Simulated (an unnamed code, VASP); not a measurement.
**MgCd2Se3 (MgSe (2) / CdSe (4)) in two plane-wave programs**

Wanted: the spread between two codes on one cell, functional and k mesh. The structure shown is the end of the unnamed-code relaxation below.

Method: plane waves, with VASP 6.6.1 beside it; single point at r2SCAN, in the unnamed code.

## (1) Starting point

The cell holds 6 atoms: 1 Mg, 3 Se and 2 Cd. Cell: a = 4.384 Å, b = 4.384 Å, c = 9.344 Å, α = 76.4°, β = 76.4°, γ = 90.0°. It derives from  (MgSe/CdSe). The structure's axis is c.

## (2) the unnamed code: relaxation, r2SCAN

The unnamed code runs on its default PAW (the set named soft_2) files.

This run makes the geometry at which the two programs are then compared.

Input file input.yaml:

```yaml
crystal:
  lattice:
    - [4.384, 0.0, 0.0]
    - [0.0, 4.384, 0.0]
    - [2.192, 2.192, 8.8150117647]
  atoms:
    - { symbol: Mg, position: [0.0, 0.0, 0.0] }
    - { symbol: Se, position: [0.4210722376, -0.0789277624, 0.1578555248] }
    - { symbol: Cd, position: [0.3372713463, 0.3372713463, 0.3254573073] }
    - { symbol: Se, position: [-0.2482468322, 0.2517531678, 0.4964936644] }
    - { symbol: Cd, position: [-0.3337650108, -0.3337650108, 0.6675300216] }
    - { symbol: Se, position: [0.0807168106, -0.4192831894, 0.8385663787] }
kpoints:
  mp_grid: { grid: [6, 6, 4] }
scf:
  occupations: { method: fixed }
  max_iter: 120
hamiltonian:
  xc: r2scan
output:
  eigenvalues: false
  forces: true
relax:
  f_tol: 0.02
  max_steps: 40
```

Command:

```sh
$ dft run input.yaml --threads 4 --pin off --max-ram 10240MiB --backend cpu --events-out ev --progress --plain --runs-dir out
```

Numbers of over 12 decimals in the logs are rounded to 6 here.

The program printed:

```text
Warning: crystal.symmetry: narrowed to the stabiliser of the k-point mesh — unitary ops 4 → 1; excluded 3 operations that carry a point of the 6×6×4 mesh (shift [0, 0, 0]) off the mesh (the run samples exactly the mesh kpoints.mp_grid names, as under crystal.symmetry.detect: false, and its converged state has the mesh's symmetry, not the crystal's; ε∞, the Born charges and the force constants of a linear response (`dielectric:` by the response, `phonons.method: dfpt`) are averaged over those of the crystal's operations that the state keeps within a tolerance, where `mesh_tensors`, `unaveraged_element` or `gamma_mean_max_change_ev_ang2` stands beside them; [rest of the remark cut]
settings of this run that can trade accuracy for cost: output.eigenvalues: false. Do not mix this run's numbers with those of runs without the same settings; the input reference describes each key
Engine: dft, aarch64-unknown-linux-gnu
Pseudopotentials: kind: paw
Pseudopotential: Mg, paw, valence charge 10, recommended cutoff 500 eV (meta_gga), Mg.paw
Pseudopotential: Se, paw, valence charge 16, recommended cutoff 500 eV (meta_gga), Se.paw
Pseudopotential: Cd, paw, valence charge 20, recommended cutoff 500 eV (meta_gga), Cd.paw
Functional definition: r2SCAN
  parameter k0 = 0.174
  parameter k1 = 0.065
  parameter a1 = 4.9479
  exchange = r2scan_x(k0 = k0, k1 = k1, a1 = a1)
  correlation = r2scan_c
Crystal: 6 atoms, lattice volume = 169.420 Å³
Basis set: ecut = 500 eV, 4249 PW (Γ), exchange–correlation on 128×128×288 points (64 copies of the dense FFT grid, shifted against one another)
Bands: 59, of which v1, the nominal top of the filled ones, is band 49 counted from 1 (48 counted from 0)
Symmetry: 1 space group operations
k-points: 76 of 144 (time reversal used)
Non-local potential: Mg, projectors of the file, l = 0: 3, l = 1: 2, l = 2: 1
Non-local potential: Se, projectors of the file, l = 0: 2, l = 1: 2, l = 2: 3, l = 3: 1
Non-local potential: Cd, projectors of the file, l = 0: 3, l = 1: 2, l = 2: 2, l = 3: 1
PAW form: soft (Blöchl's): semilocal exchange-correlation on the pseudo side does not see the compensation charge
PAW frozen core: Mg, regenerated for the run's functional (the file was generated under x = pbe(κ = 0.804, μ = 0.219515), c = pbe(β = 0.066725))
PAW frozen core: Se, regenerated for the run's functional (the file was generated under x = pbe(κ = 0.804, μ = 0.219515), c = pbe(β = 0.066725))
PAW frozen core: Cd, regenerated for the run's functional (the file was generated under x = pbe(κ = 0.804, μ = 0.219515), c = pbe(β = 0.066725))
PAW one-centre angular grid: Mg, 302 points (default); XC on 224 Gauss nodes
PAW one-centre angular grid: Se, 590 points (default); XC on 160 Gauss nodes
PAW one-centre angular grid: Cd, 590 points (default); XC on 160 Gauss nodes
Initial density: superposition of atomic densities (neutral atoms: chi_scale 0, normalization atom), corrected by the library's trained network
Initial wavefunctions: pseudopotential atomic-orbital guess
Functional: x = r2scan, c = r2scan; τ floored in thin density (d = 2e-4 eV/Å³)
SCF iter   1: F=—  HF=-34903.066836 eV  |F-HF|=—  |Δ(HF+E_count)|=         —  Δρ=5.27e-3  dr2=3.04e-2  dr2_τ=3.65e-2  ethr=1.77e-3  ⟨swp⟩=5.0  Hψ=13070  notcnv=0  defer=599
preconditioner: auto → Resta (q_TF=auto, 2.490 Å⁻¹)  ε∞=3.5  [insulator: Δε(μ)=1.600 eV  Ē_g=12.072 eV  n_scr=50 (ndim 8)  ℏωp=18.9 eV  f_vac=0.189  ε∞_Penn≈3.5]
SCF iter   2: F=—  HF=-34903.102947 eV  |F-HF|=—  |Δ(HF+E_count)|=   3.61e-2  Δρ=2.77e-3  dr2=8.54e-3  dr2_τ=1.04e-3  ethr=3.10e-5  ⟨swp⟩=3.0  Hψ=8955  notcnv=0  defer=608
SCF iter   3: F=—  HF=-34903.105088 eV  |F-HF|=—  |Δ(HF+E_count)|=   2.14e-3  Δρ=8.80e-4  dr2=1.28e-3  dr2_τ=7.14e-5  ethr=8.72e-6  ⟨swp⟩=2.0  Hψ=6160  notcnv=0  defer=532
automatic band count: iteration 3 solves 58 bands in place of 59: the levels show a gap, and the empty bands left out lie too high to hold charge; the band table lists the bands solved (type scf.n_extra_bands for more)
SCF iter   4: F=—  HF=-34903.105389 eV  |F-HF|=—  |Δ(HF+E_count)|=   3.01e-4  Δρ=1.96e-4  dr2=7.41e-5  dr2_τ=3.40e-6  ethr=1.31e-6  ⟨swp⟩=2.0  Hψ=6611  notcnv=0  defer=532
SCF iter   5: F=—  HF=-34903.105404 eV  |F-HF|=—  |Δ(HF+E_count)|=   1.48e-5  Δρ=7.13e-5  dr2=1.29e-5  dr2_τ=2.02e-7  ethr=7.56e-8  ⟨swp⟩=2.0  Hψ=7193  notcnv=0  defer=532
SCF iter   6: F=-34903.105408 eV  HF=-34903.105408 eV  |F-HF|=2.05e-7  |Δ(HF+E_count)|=   4.64e-6  Δρ=2.47e-5  dr2=8.57e-7  dr2_τ=4.31e-8  ethr=1.02e-8  ⟨swp⟩=4.0  Hψ=13747  notcnv=0
SCF 1 converged in 6 iterations: F = -34903.105408 eV  dr2 = 8.57e-7
  greatest PAW one-centre occupation: 1.001 electrons in one spin orbital (limit 2), on the Cd atom at site 4 (counted from 0), in its partial waves of l = 1
relax step   1: F+E_penalty+E_count = -34903.10540827 eV  Δ(F+E_penalty+E_count) = +0.000e0 eV  max|allowed force component| = 2.005e-1 eV/Å  Δτ_max = 0.0000 Å  (6 SCF iters, dr2 threshold 1.00e-5 eV, accepted)
[...]
relax step   2: F+E_penalty+E_count = -34903.10997248 eV  Δ(F+E_penalty+E_count) = -4.564e-3 eV  max|allowed force component| = 1.241e-1 eV/Å  Δτ_max = 0.0521 Å  (6 SCF iters, dr2 threshold 2.51e-6 eV, accepted)
[...]
relax step   3: F+E_penalty+E_count = -34903.11233692 eV  Δ(F+E_penalty+E_count) = -2.364e-3 eV  max|allowed force component| = 4.581e-3 eV/Å  Δτ_max = 0.0200 Å  (5 SCF iters, dr2 threshold 9.62e-7 eV, accepted)
[...]
relax step   4: F+E_penalty+E_count = -34903.11233713 eV  Δ(F+E_penalty+E_count) = -2.070e-7 eV  max|allowed force component| = 4.344e-3 eV/Å  Δτ_max = 0.0000 Å  (3 SCF iters, accepted)
iter 1 solved again at ethr=5.67e-11 eV; its pass at ethr=3.10e-3 eV (dr2=5.55e-8 eV) is discarded
SCF iter   1: F=—  HF=-34903.112337 eV  |F-HF|=—  |Δ(HF+E_count)|=         —  Δρ=4.31e-6  dr2=5.55e-8  dr2_τ=1.15e-9  ethr=5.67e-11  ⟨swp⟩=1.0  Hψ=12237  notcnv=0  defer=342
preconditioner: auto → Resta (q_TF=auto, 2.490 Å⁻¹)  ε∞=3.5  [insulator: Δε(μ)=1.611 eV  Ē_g=12.026 eV  n_scr=50 (ndim 8)  ℏωp=18.9 eV  f_vac=0.188  ε∞_Penn≈3.5]
SCF iter   2: F=-34903.112337 eV  HF=-34903.112337 eV  |F-HF|=1.28e-8  |Δ(HF+E_count)|=   1.61e-8  Δρ=3.01e-6  dr2=2.77e-8  dr2_τ=2.91e-10  ethr=5.66e-11  ⟨swp⟩=3.0  Hψ=11172  notcnv=0
SCF 5 converged in 2 iterations: F = -34903.112337 eV  dr2 = 2.77e-8
SCF converged after 2 iterations
Free energy (F): -34903.112337 eV
Harris-Foulkes:  -34903.112337 eV  (|F-HF|=1.28e-8)
Internal energy: -34903.112337 eV  (E = F + TS)
E sigma→0 (E₀):  -34903.112337 eV
Fermi energy:    5.841515 eV
--- Per-component energies (eV) ---
  E_band       = -2697.839661
  E_kinetic    = 1443.103566
  E_local      = -17579.963631  (includes V_loc(G=0)·N_el)
  E_nonlocal   = -1621.769138
  E_hartree    = 8201.259072
  E_xc         = -659.174486
  E_vxc        = -848.974361  (∫ρ·V_xc dr)
  E_paw        = -14283.948409  (= ΣΔE_a)
  E_vpaw       = -545.590936  (= ΣTr[D̂ρ^β])
  E_aug_tail   = -0.000623  (compensation charges beyond the density's cutoff)
  E_vtau       = 52.835960  (kinetic-family band-sum trace: ∫τ·v_τ [+ j·A + Jᵃ·Aᵃ] dr)
  E_ewald      = -10396.168629
  E_core_change = -6.450060  (= ΣΔE_core)
  E_smearing   = -0.000000  (= −TS)
  E_closure    = 0.000000  (closes the sum)
  Σ components = -34903.112337   (vs F -34903.112337, Δ=0.00e0)
--- Forces (eV/Å), atoms counted from 1 ---
  atom   1  Mg    -0.00000300    -0.00000420    -0.00014105
  atom   2  Se     0.00000137    -0.00000023    -0.00166950
  atom   3  Cd     0.00000008    -0.00000087     0.00275745
  atom   4  Se    -0.00000120    -0.00000141     0.00432596
  atom   5  Cd     0.00000049     0.00000030    -0.00217650
  atom   6  Se    -0.00000086    -0.00000085    -0.00311694
  max |Σ_I F_I| component: 2.06e-5 eV/Å
--- Relaxed structure (4 steps of the walk, 4 accepted, 0 SCFs on fresh bases) ---
  F+E_penalty+E_count = -34903.11233713 eV   max|allowed force component| = 4.344e-3 eV/Å
  atoms:
    - { symbol: Mg, position: [0.00115672, 0.00115657, -0.00231367] }
    - { symbol: Se, position: [0.422896, -0.077104, 0.154208] }
    - { symbol: Cd, position: [0.336899, 0.336899, 0.326202] }
    - { symbol: Se, position: [-0.248787, 0.251213, 0.497574] }
    - { symbol: Cd, position: [-0.334527, -0.334527, 0.669055] }
    - { symbol: Se, position: [0.079411, -0.420589, 0.841178] }
settings of this run that can trade accuracy for cost: output.eigenvalues: false. Do not mix this run's numbers with those of runs without the same settings; the input reference describes each key
```

Wall time 70 s (4 threads of Arm Neoverse V2, shared host); peak memory 1.2 GiB.

## (3) VASP: single point, r2SCAN

The same cell, functional and mesh now go to VASP, with its own data sets and cutoff.

Lines of VASP's logs that name or quote its potential files are left out.

Input file INCAR:

```
SYSTEM = MgCd2Se3
PREC = Accurate
ENCUT = 400
EDIFF = 1E-06
NELM = 100
ISMEAR = 0
SIGMA = 0.01
LREAL = .FALSE.
ALGO = Normal
METAGGA = R2SCAN
LASPH = .TRUE.
NBANDS = 28
LORBIT = 11
LWAVE = .FALSE.
LCHARG = .FALSE.
KPAR = 4
ISIF = 2
```

Input file POSCAR:

```
MgCd2Se3
1.0
    4.3840000000      0.0000000000      0.0000000000
    0.0000000000      4.3840000000      0.0000000000
    2.1920000000      2.1920000000      8.8150117647
Mg Se Cd
1 3 2
Direct
    0.0011567188      0.0011565742      0.9976863286
    0.4228960194      0.9228960224      0.1542078177
    0.7512129691      0.2512134964      0.4975737019
    0.0794114101      0.5794108765      0.8411776939
    0.3368988298      0.3368989440      0.3262020198
    0.6654726043      0.6654726380      0.6690553349
```

Input file KPOINTS:

```
Automatic mesh
0
Gamma
6 6 4
0 0 0
```

PAW data sets: Mg, Se and Cd (PBE family, release 64).

Command:

```sh
$ mpirun -np 4 vasp_std
```

The program printed:

```text
[banner, memory and clock lines left out]
running    4 mpi-ranks, on    1 nodes
 distrk:  each k-point on    1 cores,    4 groups
 distr:  one band on    1 cores,    1 groups

 POSCAR found type information on POSCAR MgSeCd
 POSCAR found :  3 types and       6 ions
|                                                                             |
|               ----> ADVICE to this user running VASP <----                  |
|                                                                             |
|     You enforced a specific xc type in the INCAR file but a different       |
|     [... a line on the potential file left out ...]
|     I HOPE YOU KNOW WHAT YOU ARE DOING!                                     |
|                                                                             |

 LDA part: xc-table for (None), standard interpolation
|                                                                             |
|           W    W    AA    RRRRR   N    N  II  N    N   GGGG   !!!           |
|           W    W   A  A   R    R  NN   N  II  NN   N  G    G  !!!           |
|           W    W  A    A  R    R  N N  N  II  N N  N  G       !!!           |
|           W WW W  AAAAAA  RRRRR   N  N N  II  N  N N  G  GGG   !            |
|           WW  WW  A    A  R   R   N   NN  II  N   NN  G    G                |
|           W    W  A    A  R    R  N    N  II  N    N   GGGG   !!!           |
|                                                                             |
|     Your reciprocal lattice and k-lattice belong to different lattice       |
|     classes:                                                                |
|                                                                             |
|        The reciprocal lattice is body-centered tetragonal,                  |
|        whereas your k-lattice is base-centered monoclinic.                  |
|                                                                             |
|     Results are often still useful ...                                      |
|                                                                             |

 POSCAR, INCAR and KPOINTS ok, starting setup
 FFT: planning ... GRIDC
 FFT: planning ... GRID_SOFT
 FFT: planning ... GRID
 WAVECAR not read
 entering main loop
       N       E                     dE             d eps       ncg     rms          rms(c)
DAV:   1     0.165469760216E+03    0.16547E+03   -0.17660E+04  3464   0.113E+03
DAV:   2    -0.889408862573E+02   -0.25441E+03   -0.24825E+03  4140   0.288E+02
DAV:   3    -0.104348259244E+03   -0.15407E+02   -0.15351E+02  4032   0.714E+01
DAV:   4    -0.104498335038E+03   -0.15008E+00   -0.14998E+00  3992   0.704E+00
DAV:   5    -0.104499778285E+03   -0.14432E-02   -0.14431E-02  4068   0.636E-01    0.840E+00
DAV:   6    -0.932128350607E+02    0.11287E+02   -0.83507E+00  3528   0.304E+01    0.107E+01
DAV:   7    -0.931729467339E+02    0.39888E-01   -0.61757E-01  3820   0.601E+00    0.794E+00
DAV:   8    -0.931848854445E+02   -0.11939E-01   -0.39961E-01  3644   0.497E+00    0.170E+00
DAV:   9    -0.931952556852E+02   -0.10370E-01   -0.51989E-02  4216   0.128E+00    0.298E-01
DAV:  10    -0.931952164882E+02    0.39197E-04   -0.65934E-03  3608   0.644E-01    0.163E-01
DAV:  11    -0.931954899707E+02   -0.27348E-03   -0.69892E-04  3668   0.179E-01    0.679E-02
DAV:  12    -0.931955451104E+02   -0.55140E-04   -0.10236E-04  3660   0.689E-02    0.185E-02
DAV:  13    -0.931955448809E+02    0.22954E-06   -0.18416E-05  3900   0.241E-02    0.613E-03
DAV:  14    -0.931955451938E+02   -0.31293E-06   -0.12415E-06  2612   0.698E-03
   1 F= -.93195545E+02 E0= -.93195545E+02  d E =-.655235E-27
```

From OUTCAR (step 3):

```text
ion  position               nearest neighbor table
   1  0.001  0.001  0.998-   4 2.59   4 2.59   2 2.59   2 2.59
   2  0.423  0.923  0.154-   1 2.59   1 2.59   5 2.67   5 2.67
   3  0.751  0.251  0.498-   5 2.66   5 2.66   6 2.66   6 2.66
   4  0.079  0.579  0.841-   1 2.59   1 2.59   6 2.67   6 2.67
   5  0.337  0.337  0.326-   3 2.66   3 2.66   2 2.67   2 2.67
   6  0.665  0.665  0.669-   3 2.66   3 2.66   4 2.67   4 2.67

  LATTYP: Found a body centered tetragonal cell.
 ALAT       =     4.3840000000
 C/A-ratio  =     4.0214469729

 Subroutine GETGRP returns: Found  4 space group operations
 (whereof  4 operations were pure point group operations)

The static configuration has the point symmetry C_2v.

 Found     61 irreducible k-points:

   k-points           NKPTS =     61   k-points in BZ     NKDIM =     61   number of bands    NBANDS=     28

   dimension x,y,z NGX =    30 NGY =   30 NGZ =   64
   dimension x,y,z NGXF=    60 NGYF=   60 NGZF=  128

   ENCUT  =  400.0 eV  29.40 Ry    5.42 a.u.   7.15  7.15 15.24*2*pi/ulx,y,z

   NELECT =      44.0000    total number of electrons

 k-points in reciprocal lattice and weights: Automatic mesh
   0.00000000  0.00000000  0.00000000       0.007
   0.16666667  0.00000000 -0.00000000       0.014
   0.33333333  0.00000000  0.00000000       0.014
   0.50000000  0.00000000 -0.00000000       0.014
   0.00000000  0.16666667 -0.00000000       0.014
   0.16666667  0.16666667 -0.00000000       0.014
   0.33333333  0.16666667 -0.00000000       0.028
   0.50000000  0.16666667 -0.00000000       0.028
  -0.33333333  0.16666667 -0.00000000       0.014
[...]
-0.33333333  0.33333333  0.50000000       0.014
  -0.16666667  0.33333333  0.50000000       0.014

 average (electrostatic) potential at core
       1 -43.5600       2 -60.6517       3 -60.8527       4 -60.6516       5 -45.5469
       6 -45.5471

 E-fermi :   0.4870

 k-point     1 :       0.0000    0.0000    0.0000
  band No.  band energies     occupation
    ...
     18      -0.8613      2.00000
     19      -0.8599      2.00000
     20       0.3518      2.00000
     21       0.3519      2.00000
     22       0.4145      2.00000
     23       2.0156      0.00000
     24       4.5146      0.00000
     25       4.5614      0.00000
     26       4.7512      0.00000
     27       5.1533      0.00000
    ...

 k-point     2 :       0.1667    0.0000   -0.0000
  band No.  band energies     occupation
    ...
     18      -0.9343      2.00000
     19      -0.7281      2.00000
     20      -0.5905      2.00000
     21       0.1802      2.00000
     22       0.2692      2.00000
     23       2.9573      0.00000
     24       4.5852      0.00000
     25       4.8620      0.00000
     26       5.4450      0.00000
     27       5.7816      0.00000
    ...

 k-point     3 :       0.3333    0.0000    0.0000
  band No.  band energies     occupation
    ...
     18      -0.8772      2.00000
     19      -0.4579      2.00000
     20      -0.4498      2.00000
     21      -0.3504      2.00000
     22       0.0397      2.00000
     23       3.8461      0.00000
     24       4.2633      0.00000
     25       5.0813      0.00000
     26       6.4465      0.00000
     27       6.8513      0.00000
    ...

  Total       -1.0515872     -1.0505692     -0.2132249      0.0000000      0.0000000      0.0000000
  in kB       -9.9447046     -9.9350772     -2.0164360      0.0000000      0.0000000      0.0000000
  external PRESSURE =      -7.2987393 kB  Pullay stress =       0.0000000 kB

  energy-cutoff  :      400.00
  volume of cell :      169.42
      direct lattice vectors                 reciprocal lattice vectors
     4.384000000  0.000000000  0.000000000     0.228102190  0.000000000 -0.056721422
     0.000000000  4.384000000  0.000000000     0.000000000  0.228102190 -0.056721422
     2.192000000  2.192000000  8.815011765     0.000000000  0.000000000  0.113442843

 POSITION                                       TOTAL-FORCE (eV/Angst)
 -----------------------------------------------------------------------------------
      2.19200      2.19200      8.79462         0.000000      0.000000     -0.000248
      2.19200      4.38400      1.35934         0.000000      0.000000     -0.047845
      4.38400      2.19200      4.38612         0.000000     -0.000000      0.004577
      2.19200      4.38400      7.41499        -0.000000     -0.000000      0.043409
      2.19200      2.19200      2.87547         0.000000      0.000000      0.002439
      4.38400      4.38400      5.89773         0.000000      0.000000     -0.002333
 -----------------------------------------------------------------------------------
    total drift:                               -0.000312     -0.000116     -0.000675

  FREE ENERGIE OF THE ION-ELECTRON SYSTEM (eV)
  ---------------------------------------------------
  free  energy   TOTEN  =       -93.1955451938 eV

  energy  without entropy=      -93.1955451938  energy(sigma->0) =      -93.19554519

 total charge
# of ion       s       p       d       tot
------------------------------------------
    1        0.153   0.129   0.029   0.311
    2        1.430   2.495   0.014   3.939
    3        1.438   2.439   0.020   3.897
    4        1.430   2.495   0.014   3.939
    5        0.415   0.290   9.569  10.274
    6        0.415   0.290   9.569  10.273
--------------------------------------------------
tot          5.280   8.139  19.214  32.633

[... 3 further parts left out ...]
```

The run ends at a pressure of -0.73 GPa, with forces up to 0.048 eV/Å.

## (4) Comparison

Known differences besides the PAW data sets themselves: VASP keeps PBE cores, the unnamed code makes them for the functional; fixed occupations in the unnamed code, narrow Gaussian smearing in VASP; the data sets hold 98 valence electrons in the unnamed code (default PAW (the set named soft_2) files) and 44 in VASP; the cutoff is 500 eV in the unnamed code and 400 eV in VASP. Total energies have different zeros and are not compared.

The two programs side by side:

```tsv
quantity	unnamed code	VASP	difference
gap on the k mesh (eV)	1.611	1.601	+0.010
```

At this near-relaxed geometry the largest component of a force difference is 47 meV/Å.

## (5) Further runs

The difference is large enough to ask for its cause, so further runs change the set-up of one program at a time, as the table lists.

```tsv
run	r.m.s. force difference (meV/Å)
as above	15
VASP with the data sets Mg_sv_GW, Se_GW and Cd_sv_GW and a cutoff of 690 eV	2.4
```

## (6) Results

| Quantity | Value |
| --- | --- |
| r.m.s. force difference (single point, r2SCAN) | 15 meV/Å |

**Reading.** The r.m.s. force difference is 15 meV/Å (single point, r2SCAN), beyond the 12 meV/Å picked in this series as the mark of a large difference. For single point, r2SCAN: with VASP with the data sets Mg_sv_GW, Se_GW and Cd_sv_GW and a cutoff of 690 eV the r.m.s. force difference shrinks in size, from 15 to 2.4 meV/Å. How closely two codes agree says nothing of how well the functional describes the real material.

[Lines on the potential files, build, host, timing and source positions are cut from VASP's logs without a mark.]

[Logs are printed without paths, hosts, clocks, repeated set-up lines and the standing remarks that a program may print on its own settings, such as how far it seeks lower states.]

[Hosts, paths, dates, database ids (printed as entryN), source tags and the programs' standing remarks are cut or masked in the printed files.]
